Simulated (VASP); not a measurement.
OSZICAR of a VASP run on TiS₂ (1T layered):

### OSZICAR
```
       N       E                     dE             d eps       ncg     rms          rms(c)
DAV:   1     0.176646281937E+03    0.17665E+03   -0.10528E+04   896   0.127E+03
DAV:   2    -0.254198324407E+02   -0.20207E+03   -0.20032E+03  1072   0.361E+02
DAV:   3    -0.422633526634E+02   -0.16844E+02   -0.16746E+02  1360   0.102E+02
DAV:   4    -0.427770489825E+02   -0.51370E+00   -0.51338E+00  1280   0.176E+01
DAV:   5    -0.427976736657E+02   -0.20625E-01   -0.20623E-01  1400   0.280E+00    0.155E+01
DAV:   6    -0.359638325965E+02    0.68338E+01   -0.35517E+01  1160   0.622E+01    0.966E+00
DAV:   7    -0.336030588860E+02    0.23608E+01   -0.12808E+01  1240   0.253E+01    0.592E+00
DAV:   8    -0.329170494601E+02    0.68601E+00   -0.39940E+00  1184   0.157E+01    0.316E+00
DAV:   9    -0.333977804660E+02   -0.48073E+00   -0.92685E-01   896   0.817E+00    0.118E+00
DAV:  10    -0.334154306915E+02   -0.17650E-01   -0.44939E-01  1008   0.603E+00    0.401E-01
DAV:  11    -0.334623871137E+02   -0.46956E-01   -0.93939E-02  1040   0.262E+00    0.364E-01
DAV:  12    -0.334707246260E+02   -0.83375E-02   -0.12947E-02   912   0.112E+00    0.207E-01
DAV:  13    -0.334714085024E+02   -0.68388E-03   -0.63736E-03  1064   0.881E-01    0.666E-02
DAV:  14    -0.334724174582E+02   -0.10090E-02   -0.84594E-04   992   0.360E-01    0.432E-02
DAV:  15    -0.334727145490E+02   -0.29709E-03   -0.71325E-04  1200   0.264E-01    0.205E-02
DAV:  16    -0.334727244040E+02   -0.98551E-05   -0.14729E-04  1048   0.123E-01    0.127E-02
DAV:  17    -0.334727357891E+02   -0.11385E-04   -0.10228E-05  1000   0.365E-02    0.722E-03
DAV:  18    -0.334727424566E+02   -0.66674E-05   -0.58050E-06  1056   0.261E-02    0.198E-03
DAV:  19    -0.334727464882E+02   -0.40317E-05   -0.59966E-07  1208   0.782E-03    0.135E-03
DAV:  20    -0.334727458776E+02    0.61065E-06   -0.93611E-08  1160   0.255E-03    0.946E-04
DAV:  21    -0.334727472217E+02   -0.13441E-05   -0.16512E-07  1200   0.381E-03    0.115E-03
DAV:  22    -0.334727461857E+02    0.10360E-05   -0.70977E-08   920   0.286E-03    0.368E-04
DAV:  23    -0.334727465007E+02   -0.31502E-06   -0.98802E-09   584   0.121E-03    0.299E-04
DAV:  24    -0.334727464105E+02    0.90268E-07   -0.29022E-09   592   0.502E-04    0.155E-04
DAV:  25    -0.334727463338E+02    0.76659E-07   -0.11287E-09   496   0.335E-04    0.937E-05
DAV:  26    -0.334727463277E+02    0.61141E-08   -0.45997E-10   568   0.198E-04
   1 F= -.33472746E+02 E0= -.33472746E+02  d E =-.334727E+02
```

Problem. Which electronic solver shows in the log?

Solution. It is blocked Davidson (ALGO = Normal, or the opening steps of other solvers). The INCAR had ALGO = Normal.

Problem. Can the final energy be trusted as converged?

Solution. The run converged. It stopped with EDIFF = 1E-8, NELM = 100, NSW = 30 and EDIFFG = -0.001 after 1 ionic step (r2SCAN meta-GGA, plane waves, VASP's PBE PAW potentials (set 64)).

The compound is TiS2 in the 1T layered structure. It was relaxed first. The start is the result of an earlier pass.
